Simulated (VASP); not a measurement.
# LaGaTe3 (Pm-3m) in VASP: single point with LDA

Aim: the single point of LaGaTe3 with LDA.

Program: VASP 6.6.1. These are calculated values, not measurements. Logs are shortened: lines on timing, memory, paths and dates and some standing lists are left out, and cuts for length are marked.

### Step 1. Starting point

Symmetry: Pm-3m, No. 221, cubic system. Conventional cell: a = 5.660 Å, b = 5.660 Å, c = 5.660 Å, α = 90.00°, β = 90.00°, γ = 90.00°. Around La (site symmetry m-3m) lie 12 Te at 4.00 Å. Ga (site symmetry m-3m) is surrounded by 6 Te at 2.83 Å. Around Te (site symmetry 4/mmm) lie 2 Ga at 2.83 Å.

The cell was built by a generator and needn't be a form met in nature.

### Step 2. Single point, LDA

INCAR

```
SYSTEM = LaGaTe3
  ALGO = Normal
  EDIFF = 1E-6
  ENCUT = 520
  ISIF = 2
  ISMEAR = 0
  LASPH = .True.
  LCHARG = .False.
  LREAL = .False.
  LWAVE = .False.
  NBANDS = 29
  NELM = 100
  PREC = Accurate
  SIGMA = 0.1
```

KPOINTS

```
k-points
0
Gamma
  4 4 4
  0 0 0
```

POSCAR

```
LaGaTe3
1.0
    5.6600000000      0.0000000000      0.0000000000
    0.0000000000      5.6600000000      0.0000000000
    0.0000000000      0.0000000000      5.6600000000
La Ga Te
1 1 3
Direct
    0.0000000000      0.0000000000      0.0000000000
    0.5000000000      0.5000000000      0.5000000000
    0.5000000000      0.5000000000      0.0000000000
    0.5000000000      0.0000000000      0.5000000000
    0.0000000000      0.5000000000      0.5000000000
```

Potentials or basis: VASP PAW LDA potentials, release 64 (La, Ga_d, Te).

Run with:

```sh
> cat potpaw_LDA.64/La/POTCAR potpaw_LDA.64/Ga_d/POTCAR potpaw_LDA.64/Te/POTCAR > POTCAR
> mpirun -np 1 vasp_std > vasp.out
```

OUTCAR:

```text
SYSTEM = LaGaTe3
   EDIFF = 1E-6
   ENCUT = 520
   ISIF = 2
   ISMEAR = 0
   LASPH = .True.
   LREAL = .False.
   NELM = 100
   PREC = Accurate

 ion  position               nearest neighbor table
   1  0.000  0.000  0.000-
   2  0.500  0.500  0.500-   3 2.83   4 2.83   5 2.83   3 2.83   4 2.83   5 2.83
   3  0.500  0.500  0.000-   2 2.83   2 2.83
   4  0.500  0.000  0.500-   2 2.83   2 2.83
   5  0.000  0.500  0.500-   2 2.83   2 2.83

  LATTYP: Found a simple cubic cell.
 ALAT       =     5.6600000000

  Lattice vectors:

 A1 = (   5.6600000000,   0.0000000000,   0.0000000000)
 A2 = (   0.0000000000,   5.6600000000,   0.0000000000)
 A3 = (   0.0000000000,   0.0000000000,   5.6600000000)

Analysis of symmetry for initial positions (statically):
=====================================================================
 Subroutine PRICEL returns:
 Original cell was already a primitive cell.

 Routine SETGRP: Setting up the symmetry group for a
 simple cubic supercell.

 Subroutine GETGRP returns: Found 48 space group operations
 (whereof 48 operations were pure point group operations)
 out of a pool of 48 trial point group operations.

The static configuration has the point symmetry O_h .

Analysis of symmetry for dynamics (positions and initial velocities):
=====================================================================
 Subroutine PRICEL returns:
 Original cell was already a primitive cell.

 Routine SETGRP: Setting up the symmetry group for a
 simple cubic supercell.

 Subroutine GETGRP returns: Found 48 space group operations
 (whereof 48 operations were pure point group operations)
 out of a pool of 48 trial point group operations.

The dynamic configuration has the point symmetry O_h .

 Subroutine INISYM returns: Found 48 space group operations
 (whereof 48 operations are pure point group operations),
 and found     1 'primitive' translations

----------------------------------------------------------------------------------------

                                     Primitive cell

  volume of cell :     181.3215

  direct lattice vectors                    reciprocal lattice vectors
     5.660000000  0.000000000  0.000000000     0.176678445  0.000000000  0.000000000
     0.000000000  5.660000000  0.000000000     0.000000000  0.176678445  0.000000000
     0.000000000  0.000000000  5.660000000     0.000000000  0.000000000  0.176678445

  length of vectors
     5.660000000  5.660000000  5.660000000     0.176678445  0.176678445  0.176678445

  position of ions in fractional coordinates (direct lattice)
     0.000000000  0.000000000  0.000000000
     0.500000000  0.500000000  0.500000000
     0.500000000  0.500000000  0.000000000
     0.500000000  0.000000000  0.500000000
     0.000000000  0.500000000  0.500000000

  ion indices of the primitive-cell ions
   primitive index   ion index
                 1           1
                 2           2
                 3           3
                 4           4
                 5           5

----------------------------------------------------------------------------------------

 KPOINTS: k-points

Automatic generation of k-mesh.
 Grid dimensions read from file:
 generate k-points for:    4    4    4

 Generating k-lattice:

  Cartesian coordinates                     Fractional coordinates (reciprocal lattice)
     0.044169611  0.000000000  0.000000000     0.250000000  0.000000000  0.000000000
     0.000000000  0.044169611  0.000000000     0.000000000  0.250000000  0.000000000
     0.000000000  0.000000000  0.044169611     0.000000000  0.000000000  0.250000000

  Length of vectors
     0.044169611  0.044169611  0.044169611

  Shift w.r.t. Gamma in fractional coordinates (k-lattice)
     0.000000000  0.000000000  0.000000000

 Subroutine IBZKPT returns following result:
 ===========================================

 Found     10 irreducible k-points:

 Following reciprocal coordinates:
            Coordinates               Weight
  0.000000  0.000000  0.000000      1.000000
  0.250000  0.000000  0.000000      6.000000
  0.500000  0.000000  0.000000      3.000000
  0.250000  0.250000  0.000000     12.000000
  0.500000  0.250000  0.000000     12.000000
  0.500000  0.500000  0.000000      3.000000
  0.250000  0.250000  0.250000      8.000000
  0.500000  0.250000  0.250000     12.000000
  0.500000  0.500000  0.250000      6.000000
  0.500000  0.500000  0.500000      1.000000
   k-points           NKPTS =     10   k-points in BZ     NKDIM =     10   number of bands    NBANDS=     29
   number of dos      NEDOS =    301   number of ions     NIONS =      5
   total plane-waves  NPLWV =  74088
   dimension x,y,z NGX =    42 NGY =   42 NGZ =   42
   dimension x,y,z NGXF=    84 NGYF=   84 NGZF=   84
   ions per type =               1   1   3
   NGX,Y,Z   is equivalent  to a cutoff of  12.34, 12.34, 12.34 a.u.
   NGXF,Y,Z  is equivalent  to a cutoff of  24.67, 24.67, 24.67 a.u.
 SYSTEM =  LaGaTe3
   PREC   = accura    normal or accurate (medium, high low for compatibility)
   ISTART =      0    job   : 0-new  1-cont  2-samecut
   ICHARG =      2    charge: 1-file 2-atom 10-const
   ISPIN  =      1    spin polarized calculation?
   LNONCOLLINEAR =      F non collinear calculations
   LSORBIT =      F    spin-orbit coupling
   LASPH  =      T    aspherical Exc in radial PAW
   ENCUT  =  520.0 eV  38.22 Ry    6.18 a.u.  10.52 10.52 10.52*2*pi/ulx,y,z
   NELM   =    100;   NELMIN=  2; NELMDL= -5     # of ELM steps
   EDIFF  = 0.1E-05   stopping-criterion for ELM
   LREAL  =      F    real-space projection
   EDIFFG = 0.1E-04   stopping-criterion for IOM
   NSW    =      0    number of steps for IOM
   IBRION =     -1    ionic relax: 0-MD 1-quasi-New 2-CG
   NFREE  =      0    steps in history (QN), initial steepest desc. (CG)
   ISIF   =      2    stress and relaxation
   ISYM   =      2    0-nonsym 1-usesym 2-fastsym
   POTIM  = 0.5000    time-step for ionic-motion
   TEBEG  =    0.0;   TEEND  =   0.0 temperature during run
   PSTRESS=    0.0 pullay stress
   NELECT =      42.0000    total number of electrons
   NUPDOWN=      -1.0000    fix difference up-down
   EMIN   =  10.00;   EMAX   =-10.00  energy-range for DOS
   EFERMI =   0.00;   METHOD = LEGACY
   ISMEAR =     0;   SIGMA  =   0.10  broadening in eV -4-tet -1-fermi 0-gaus
   EFERMI_NEDOS =   21; number of points for ismear=-14 and -15
   IALGO  =     38    algorithm
   IMIX   =      4    mixing-type and parameters
     AMIX     =   0.40;   BMIX     =  1.00
     AMIX_MAG =   1.60;   BMIX_MAG =  1.00
  volume/ion in A,a.u.               =      36.26       244.72
  Fermi-wavevector in a.u.,A,eV,Ry     =   1.005406  1.899942 13.753331  1.010841
  Thomas-Fermi vector in A             =   2.138083
   LORBIT       =      0    0 simple, 1 ext, 2 COOP (PROOUT), +10 PAW based schemes
   GGA     = CA    functional components
   LHFCALC =     F    Hartree Fock is set to
   AEXX    =    0.0000 exact exchange contribution
   IVDW    =     0    specifies the selected vdW correction
   LEPSILON=     F    determine dielectric tensor
   LRPA    =     F    only Hartree local field effects (RPA)
 non-spin polarized calculation
 Gauss-broadening in eV      SIGMA  =   0.10
  energy-cutoff  :      520.00
  volume of cell :      181.32
 maximum number of plane-waves:      4945
   NGX = 21   NGY = 21   NGZ = 21

 number of electron      42.0000021 magnetization

 Free energy of the ion-electron system (eV)
  ---------------------------------------------------
  ext. energy  EPLUGINS =         0.00000000
  ---------------------------------------------------
  free energy    TOTEN  =       -22.08527927 eV

  energy without entropy =      -22.05520436  energy(sigma->0) =      -22.07024181

 E-fermi :   4.4708     XC(G=0):  -9.0640

 val. band max:        4.4469913359   @ k =   0.2500   0.2500   0.0000
 cond. band min:       4.4862365443   @ k =   0.5000   0.5000   0.0000
 fundamental gap:      0.0392452084
 Fermi energy:         4.4708146292

 k-point     1 :       0.0000    0.0000    0.0000
  band No.  band energies     occupation
      1     -29.3665      2.00000
      2     -12.9554      2.00000
      3     -12.9554      2.00000
      4     -12.9554      2.00000
      5     -10.0642      2.00000
      6     -10.0642      2.00000
[... 21 lines left out ...]
     28       5.3855      0.00000
     29       5.3856      0.00000

 k-point     2 :       0.2500    0.0000    0.0000
  band No.  band energies     occupation
      1     -29.3664      2.00000
      2     -12.9621      2.00000
      3     -12.9547      2.00000
      4     -12.9547      2.00000
      5     -10.0641      2.00000
      6     -10.0568      2.00000
[... 21 lines left out ...]
     28       5.2964      0.00000
     29       5.2964      0.00000

 k-point     3 :       0.5000    0.0000    0.0000
  band No.  band energies     occupation
      1     -29.3663      2.00000
      2     -12.9689      2.00000
      3     -12.9540      2.00000
      4     -12.9540      2.00000
      5     -10.0641      2.00000
      6     -10.0495      2.00000
[... 21 lines left out ...]
     28       5.2871      0.00000
     29       5.8603      0.00000

 k-point     4 :       0.2500    0.2500    0.0000
  band No.  band energies     occupation
      1     -29.3663      2.00000
      2     -12.9615      2.00000
      3     -12.9606      2.00000
      4     -12.9540      2.00000
      5     -10.0606      2.00000
      6     -10.0528      2.00000
[... 149 lines left out ...]
     28       5.3567      0.00000
     29       5.8658      0.00000

 k-point     9 :       0.5000    0.5000    0.2500
  band No.  band energies     occupation
      1     -29.3661      2.00000
      2     -12.9644      2.00000
      3     -12.9644      2.00000
      4     -12.9579      2.00000
      5     -10.0491      2.00000
      6     -10.0409      2.00000
[... 21 lines left out ...]
     28       5.3513      0.00000
     29       5.9795      0.00000

 k-point    10 :       0.5000    0.5000    0.5000
  band No.  band energies     occupation
      1     -29.3660      2.00000
      2     -12.9630      2.00000
      3     -12.9630      2.00000
      4     -12.9630      2.00000
      5     -10.0408      2.00000
      6     -10.0408      2.00000
[... 21 lines left out ...]
     28       5.5788      0.00000
     29       5.8347      0.00000

------------------------ aborting loop because EDIFF is reached ----------------------------------------

  FORCE on cell =-STRESS in cart. coord.  units (eV):
  Direction    XX          YY          ZZ          XY          YZ          ZX
  --------------------------------------------------------------------------------------
  -------------------------------------------------------------------------------------
  Total       -8.5598456     -8.5598456     -8.5598456     -0.0000000     -0.0000000      0.0000000
  in kB      -75.6357679    -75.6357679    -75.6357679     -0.0000000     -0.0000000      0.0000000
  external PRESSURE =     -75.6357679 kB  Pullay stress =       0.0000000 kB

 VOLUME and BASIS-vectors are now :
 -----------------------------------------------------------------------------
  energy-cutoff  :      520.00
  volume of cell :      181.32
      direct lattice vectors                 reciprocal lattice vectors
     5.660000000  0.000000000  0.000000000     0.176678445  0.000000000  0.000000000
     0.000000000  5.660000000  0.000000000     0.000000000  0.176678445  0.000000000
     0.000000000  0.000000000  5.660000000     0.000000000  0.000000000  0.176678445

 POSITION                                       TOTAL-FORCE (eV/Angst)
 -----------------------------------------------------------------------------------
      0.00000      0.00000      0.00000         0.000000      0.000000      0.000000
      2.83000      2.83000      2.83000         0.000000      0.000000      0.000000
      2.83000      2.83000      0.00000         0.000000      0.000000      0.000000
      2.83000      0.00000      2.83000         0.000000      0.000000      0.000000
      0.00000      2.83000      2.83000         0.000000      0.000000      0.000000
 -----------------------------------------------------------------------------------
    total drift:                                0.000000     -0.000000     -0.000000

  FREE ENERGIE OF THE ION-ELECTRON SYSTEM (eV)
  ---------------------------------------------------
  free  energy   TOTEN  =       -22.0852792706 eV

  energy  without entropy=      -22.0552043554  energy(sigma->0) =      -22.07024181
```

Run time: 30 s. Hardware: 1 thread of Intel Xeon 6975P-C (Granite Rapids), shared host; peak memory 0.25 GiB.

Results:

* Free energy: -22.0853 eV
* Pressure: -7.6 GPa
* Band gap on the k mesh: none (metal or under the smearing width)

Levels at points of the mesh, in eV from the Fermi level:
```
           k point  band 17  band 18  band 19  band 20  band 21  band 22  band 23  band 24  band 25  band 26
(0.00, 0.00, 0.00)    -0.73    -0.73    -0.73    -0.18    -0.18    -0.18     0.75     0.79     0.79     0.79
(0.50, 0.00, 0.00)    -1.60    -1.36    -1.36    -0.69    -0.69     0.69     0.74     0.75     0.75     0.75
(0.50, 0.50, 0.00)    -1.70    -1.48    -1.48     0.02     0.32     0.72     0.72     0.74     0.75     0.77
(0.50, 0.50, 0.50)     0.05     0.05     0.35     0.35     0.35     0.73     0.73     0.73     0.74     1.11
```

Spin-orbit coupling is left out, which matters for the levels of La, Te.
